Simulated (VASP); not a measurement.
Method: PBE GGA, VASP's PBE PAW potentials (set 64) (plane waves; VASP 6.6.1).

VASP input:

KPOINTS:
```
Automatic mesh
0
gamma
 8 8 7
0 0 0
```

INCAR:
```
IBRION  =  2
EDIFF  =  1E-6
EDIFFG  =  -0.01   ! ionic stop
NELM  =  100   ! most electronic steps
SYSTEM  =  MoP
SIGMA  =  0.05
ISMEAR  =  0   ! Gaussian
PREC  =  Accurate
LCHARG  =  .FALSE.
LWAVE  =  .FALSE.
ENCUT  =  400
ALGO  =  Normal   ! blocked Davidson
GGA  =  PE
ISIF  =  3
NSW  =  60   ! most ionic steps
LASPH  =  .TRUE.
LMAXMIX  =  4   ! l cut-off of mixed one-centre charges
LREAL  =  .FALSE.   ! projection in real space or not
```

**POSCAR**
```
MoP
1
    3.3225010000     0.0000000000     0.0000000000
   -1.6612510000     2.8773710000     0.0000000000
    0.0000000000     0.0000000000     3.2425970000
Mo P
1 1
Direct
  0.0000000000   0.0000000000   0.0000000000
  0.6666670000   0.3333330000   0.5000000000
```

POTCAR, in this order: Mo_sv P (PBE.64 set). Program: vasp_std.

What will the output report for the number of irreducible k-points (NKPTS), largest plane-wave count, number of space-group operations, FFT grid (NGX, NGY, NGZ)?

- number of irreducible k-points (NKPTS) = 40
- largest plane-wave count = 581
- number of space-group operations = 12
- FFT grid (NGX, NGY, NGZ) = 24 × 24 × 24

The structure was generated: MoP was put into the WC type (P-6m2), which need not be its known phase. This run relaxes it. Symmetry was kept, so distortions that lower it aren't found. The electron count is odd and the run is not spin-polarised, which forces a metal.
